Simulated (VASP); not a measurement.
# BaGe3 (Pm-3m) in VASP: single point with PBEsol

Aim: the single point of BaGe3 with PBEsol.

Program: VASP 6.6.1. These are calculated values, not measurements. Logs are shortened: lines on timing, memory, paths and dates and some standing lists are left out, and cuts for length are marked.

### 1 The cell of the first run

The structure is cubic, space group Pm-3m (No. 221). Conventional cell: a = 4.542 Å, b = 4.542 Å, c = 4.542 Å, α = 90.00°, β = 90.00°, γ = 90.00°. Ba (site symmetry m-3m) has 12 Ge at 3.21 Å within 4.2 Å. Within 4.2 Å of Ge (site symmetry 4/mmm) lie 4 Ba at 3.21 Å and 8 Ge at 3.21 Å.

### 2 Single point, PBEsol

Input file POSCAR:

```
BaGe3
1.0
    4.5423934304      0.0000000000      0.0000000000
    0.0000000000      4.5423934304      0.0000000000
    0.0000000000      0.0000000000      4.5423934304
Ba Ge
1 3
Direct
    0.0000000000      0.0000000000      0.0000000000
    0.0000000000      0.5000000000      0.5000000000
    0.5000000000      0.5000000000      0.0000000000
    0.5000000000      0.0000000000      0.5000000000
```

Input file INCAR.step1:

```
ALGO = Normal
EDIFF = 1E-7
ENCUT = 520
GGA = PS
ISIF = 2
ISMEAR = 0
LASPH = True
LCHARG = True
LREAL = False
LWAVE = False
NBANDS = 34
NELM = 100
PREC = Accurate
SIGMA = 0.05
```

Input file KPOINTS.step1:

```
k-points
0
Gamma
  8 8 8
```

Input file INCAR.step2:

```
ALGO = Normal
EDIFF = 1E-7
ENCUT = 520
GGA = PS
ICHARG = 11
ISIF = 2
ISMEAR = -5
LASPH = True
LCHARG = False
LORBIT = 11
LREAL = False
LWAVE = False
NEDOS = 1001
NELM = 100
PREC = Accurate
SIGMA = 0.05
```

Input file KPOINTS.step2:

```
k-points
0
Gamma
  12 12 12
```

Potentials or basis: VASP PAW PBE potentials, release 64 (Ba_sv, Ge_d).

Launch:

```bash
$ cat potpaw_PBE.64/Ba_sv/POTCAR potpaw_PBE.64/Ge_d/POTCAR > POTCAR
$ cp INCAR.step1 INCAR
$ cp KPOINTS.step1 KPOINTS
$ mpirun -np 1 vasp_std > vasp.out
$ cp INCAR.step2 INCAR
$ cp KPOINTS.step2 KPOINTS
$ mpirun -np 1 vasp_std > vasp.out
```

OUTCAR:

```text
EDIFF = 1E-7
   ENCUT = 520
   GGA = PS
   ICHARG = 11
   ISIF = 2
   ISMEAR = -5
   LASPH = True
   LORBIT = 11
   LREAL = False
   NELM = 100
   PREC = Accurate

 ion  position               nearest neighbor table
   1  0.000  0.000  0.000-   2 3.21   3 3.21   4 3.21   2 3.21   4 3.21   2 3.21   3 3.21   2 3.21
                             3 3.21   4 3.21   4 3.21   3 3.21
   2  0.000  0.500  0.500-   1 3.21   1 3.21   1 3.21   1 3.21
   3  0.500  0.500  0.000-   1 3.21   1 3.21   1 3.21   1 3.21
   4  0.500  0.000  0.500-   1 3.21   1 3.21   1 3.21   1 3.21

  LATTYP: Found a simple cubic cell.
 ALAT       =     4.5423934304

  Lattice vectors:

 A1 = (   4.5423934304,   0.0000000000,   0.0000000000)
 A2 = (   0.0000000000,   4.5423934304,   0.0000000000)
 A3 = (   0.0000000000,   0.0000000000,   4.5423934304)

Analysis of symmetry for initial positions (statically):
=====================================================================
 Subroutine PRICEL returns:
 Original cell was already a primitive cell.

 Routine SETGRP: Setting up the symmetry group for a
 simple cubic supercell.

 Subroutine GETGRP returns: Found 48 space group operations
 (whereof 48 operations were pure point group operations)
 out of a pool of 48 trial point group operations.

The static configuration has the point symmetry O_h .

Analysis of symmetry for dynamics (positions and initial velocities):
=====================================================================
 Subroutine PRICEL returns:
 Original cell was already a primitive cell.

 Routine SETGRP: Setting up the symmetry group for a
 simple cubic supercell.

 Subroutine GETGRP returns: Found 48 space group operations
 (whereof 48 operations were pure point group operations)
 out of a pool of 48 trial point group operations.

The dynamic configuration has the point symmetry O_h .

 Subroutine INISYM returns: Found 48 space group operations
 (whereof 48 operations are pure point group operations),
 and found     1 'primitive' translations

----------------------------------------------------------------------------------------

                                     Primitive cell

  volume of cell :      93.7247

  direct lattice vectors                    reciprocal lattice vectors
     4.542393430  0.000000000  0.000000000     0.220148258  0.000000000  0.000000000
     0.000000000  4.542393430  0.000000000     0.000000000  0.220148258  0.000000000
     0.000000000  0.000000000  4.542393430     0.000000000  0.000000000  0.220148258

  length of vectors
     4.542393430  4.542393430  4.542393430     0.220148258  0.220148258  0.220148258

  position of ions in fractional coordinates (direct lattice)
     0.000000000  0.000000000  0.000000000
     0.000000000  0.500000000  0.500000000
     0.500000000  0.500000000  0.000000000
     0.500000000  0.000000000  0.500000000

  ion indices of the primitive-cell ions
   primitive index   ion index
                 1           1
                 2           2
                 3           3
                 4           4

----------------------------------------------------------------------------------------

 KPOINTS: k-points

Automatic generation of k-mesh.
 Grid dimensions read from file:
 generate k-points for:   12   12   12

 Generating k-lattice:

  Cartesian coordinates                     Fractional coordinates (reciprocal lattice)
     0.018345688  0.000000000  0.000000000     0.083333333  0.000000000  0.000000000
     0.000000000  0.018345688  0.000000000     0.000000000  0.083333333  0.000000000
     0.000000000  0.000000000  0.018345688     0.000000000  0.000000000  0.083333333

  Length of vectors
     0.018345688  0.018345688  0.018345688

  Shift w.r.t. Gamma in fractional coordinates (k-lattice)
     0.000000000  0.000000000  0.000000000

 TETIRR: Found    854 inequivalent tetrahedra from    10368

 Subroutine IBZKPT returns following result:
 ===========================================

 Found     84 irreducible k-points:

 Following reciprocal coordinates:
            Coordinates               Weight
  0.000000  0.000000  0.000000      1.000000
  0.083333  0.000000  0.000000      6.000000
  0.166667  0.000000  0.000000      6.000000
  0.250000  0.000000  0.000000      6.000000
  0.333333  0.000000  0.000000      6.000000
  0.416667  0.000000  0.000000      6.000000
[... 16 lines left out ...]
  0.333333  0.333333  0.000000     12.000000
  0.416667  0.333333  0.000000     24.000000
 [... further k-points ...]
   k-points           NKPTS =     84   k-points in BZ     NKDIM =     84   number of bands    NBANDS=     31
   number of dos      NEDOS =   1001   number of ions     NIONS =      4
   total plane-waves  NPLWV =  46656
   dimension x,y,z NGX =    36 NGY =   36 NGZ =   36
   dimension x,y,z NGXF=    72 NGYF=   72 NGZF=   72
   ions per type =               1   3
   NGX,Y,Z   is equivalent  to a cutoff of  13.18, 13.18, 13.18 a.u.
   NGXF,Y,Z  is equivalent  to a cutoff of  26.35, 26.35, 26.35 a.u.
 SYSTEM =  unknown system
   PREC   = accura    normal or accurate (medium, high low for compatibility)
   ISTART =      0    job   : 0-new  1-cont  2-samecut
   ICHARG =     11    charge: 1-file 2-atom 10-const
   ISPIN  =      1    spin polarized calculation?
   LNONCOLLINEAR =      F non collinear calculations
   LSORBIT =      F    spin-orbit coupling
   LASPH  =      T    aspherical Exc in radial PAW
   ENCUT  =  520.0 eV  38.22 Ry    6.18 a.u.   8.45  8.45  8.45*2*pi/ulx,y,z
   NELM   =    100;   NELMIN=  2; NELMDL=  0     # of ELM steps
   EDIFF  = 0.1E-06   stopping-criterion for ELM
   LREAL  =      F    real-space projection
   EDIFFG = 0.1E-05   stopping-criterion for IOM
   NSW    =      0    number of steps for IOM
   IBRION =     -1    ionic relax: 0-MD 1-quasi-New 2-CG
   NFREE  =      0    steps in history (QN), initial steepest desc. (CG)
   ISIF   =      2    stress and relaxation
   ISYM   =      2    0-nonsym 1-usesym 2-fastsym
   POTIM  = 0.5000    time-step for ionic-motion
   TEBEG  =    0.0;   TEEND  =   0.0 temperature during run
   PSTRESS=    0.0 pullay stress
   NELECT =      52.0000    total number of electrons
   NUPDOWN=      -1.0000    fix difference up-down
   EMIN   =  10.00;   EMAX   =-10.00  energy-range for DOS
   EFERMI =   0.00;   METHOD = LEGACY
   ISMEAR =    -5;   SIGMA  =   0.05  broadening in eV -4-tet -1-fermi 0-gaus
   EFERMI_NEDOS =   21; number of points for ismear=-14 and -15
   IALGO  =     38    algorithm
   IMIX   =      4    mixing-type and parameters
     AMIX     =   0.40;   BMIX     =  1.00
     AMIX_MAG =   1.60;   BMIX_MAG =  1.00
  volume/ion in A,a.u.               =      23.43       158.12
  Fermi-wavevector in a.u.,A,eV,Ry     =   1.345213  2.542085 24.621092  1.809599
  Thomas-Fermi vector in A             =   2.473145
   LORBIT       =     11    0 simple, 1 ext, 2 COOP (PROOUT), +10 PAW based schemes
   GGA     = PS    functional components
   LHFCALC =     F    Hartree Fock is set to
   AEXX    =    0.0000 exact exchange contribution
   IVDW    =     0    specifies the selected vdW correction
   LEPSILON=     F    determine dielectric tensor
   LRPA    =     F    only Hartree local field effects (RPA)
 non-spin polarized calculation
 Fermi weights with tetrahedron method with Bloechl corrections
  energy-cutoff  :      520.00
  volume of cell :       93.72
 maximum number of plane-waves:      2560
 NGX is ok and might be reduce to    36

 number of electron      51.9999969 magnetization

 Free energy of the ion-electron system (eV)
  ---------------------------------------------------
  ext. energy  EPLUGINS =         0.00000000
  ---------------------------------------------------
  free energy    TOTEN  =       -17.30942254 eV

  energy without entropy =      -17.30942254  energy(sigma->0) =      -17.30942254

 E-fermi :   4.8339     XC(G=0): -10.6747

 val. band max:        4.8574370516   @ k =   0.3333   0.1667   0.0000
 cond. band min:       4.7899233996   @ k =   0.2500   0.1667   0.1667
 fundamental gap:     -0.0675136520
 Fermi energy:         4.8338728123

 k-point     1 :       0.0000    0.0000    0.0000
  band No.  band energies     occupation
      1     -21.9237      2.00000
      2     -19.6247      2.00000
      3     -19.6247      2.00000
      4     -19.6247      2.00000
      5     -19.6217      2.00000
      6     -19.5868      2.00000
[... 23 lines left out ...]
     30       7.8135      0.00000
     31       8.1109      0.00000

 k-point     2 :       0.0833    0.0000    0.0000
  band No.  band energies     occupation
      1     -21.9220      2.00000
      2     -19.6246      2.00000
      3     -19.6236      2.00000
      4     -19.6236      2.00000
      5     -19.6214      2.00000
      6     -19.5874      2.00000
[... 23 lines left out ...]
     30       8.1389      0.00000
     31       8.5217      0.00000

 k-point     3 :       0.1667    0.0000    0.0000
  band No.  band energies     occupation
      1     -21.9173      2.00000
      2     -19.6242      2.00000
      3     -19.6205      2.00000
      4     -19.6201      2.00000
      5     -19.6201      2.00000
      6     -19.5890      2.00000
[... 23 lines left out ...]
     30       8.2187      0.00000
     31       9.1335      0.00000

 k-point     4 :       0.2500    0.0000    0.0000
  band No.  band energies     occupation
      1     -21.9109      2.00000
      2     -19.6237      2.00000
      3     -19.6192      2.00000
      4     -19.6145      2.00000
      5     -19.6145      2.00000
      6     -19.5913      2.00000
[... 635 lines left out ...]
     30       7.4791      0.00000
     31       8.4896      0.00000

 k-point    23 :       0.3333    0.3333    0.0000
  band No.  band energies     occupation
      1     -21.8905      2.00000
      2     -19.6134      2.00000
      3     -19.6093      2.00000
      4     -19.6026      2.00000
      5     -19.6014      2.00000
      6     -19.5993      2.00000
[... 23 lines left out ...]
     30       6.8174      0.00000
     31       9.3088      0.00000

 k-point    24 :       0.4167    0.3333    0.0000
  band No.  band energies     occupation
      1     -21.8870      2.00000
      2     -19.6111      2.00000
      3     -19.6072      2.00000
      4     -19.6026      2.00000
      5     -19.5986      2.00000
      6     -19.5963      2.00000
[... 23 lines left out ...]
     30       7.5134      0.00000
     31       9.3210      0.00000

 [... further k-points ...]
[... 5 lines left out ...]
  --------------------------------------------------------------------------------------
  -------------------------------------------------------------------------------------
  Total        0.3792131      0.3792131      0.3792131      0.0000000      0.0000000      0.0000000
  in kB        6.4824572      6.4824572      6.4824572      0.0000000      0.0000000      0.0000000
  external PRESSURE =       6.4824572 kB  Pullay stress =       0.0000000 kB

 VOLUME and BASIS-vectors are now :
 -----------------------------------------------------------------------------
  energy-cutoff  :      520.00
  volume of cell :       93.72
      direct lattice vectors                 reciprocal lattice vectors
     4.542393430  0.000000000  0.000000000     0.220148258  0.000000000  0.000000000
     0.000000000  4.542393430  0.000000000     0.000000000  0.220148258  0.000000000
     0.000000000  0.000000000  4.542393430     0.000000000  0.000000000  0.220148258

 POSITION                                       TOTAL-FORCE (eV/Angst)
 -----------------------------------------------------------------------------------
      0.00000      0.00000      0.00000         0.000000      0.000000      0.000000
      0.00000      2.27120      2.27120         0.000000      0.000000      0.000000
      2.27120      2.27120      0.00000         0.000000      0.000000      0.000000
      2.27120      0.00000      2.27120         0.000000      0.000000      0.000000
 -----------------------------------------------------------------------------------
    total drift:                                0.000000      0.000000      0.000000

  FREE ENERGIE OF THE ION-ELECTRON SYSTEM (eV)
  ---------------------------------------------------
  free  energy   TOTEN  =       -17.3094225399 eV

  energy  without entropy=      -17.3094225399  energy(sigma->0) =      -17.30942254

 total charge

# of ion       s       p       d       tot
------------------------------------------
    1        2.025   5.565   0.607   8.197
    2        1.244   0.930   9.988  12.162
    3        1.244   0.930   9.988  12.162
    4        1.244   0.930   9.988  12.162
--------------------------------------------------
tot          5.757   8.354  30.571  44.682
```

Wall time 2.8 min (1 thread of Intel Xeon Platinum 8259CL at 2.50GHz (Skylake/Cascade Lake), shared host); peak memory 0.35 GiB.

Results:

| Quantity | Value |
| --- | --- |
| Valence electrons inside the program's atomic spheres | Ba 8.20; Ge 12.16 |

Caveat: the PAW data sets were made with another functional, which shifts forces and pressure a little; spin-orbit coupling is left out, which moves the levels of the heavy elements; tetrahedron occupations give inexact forces and stress in metals.
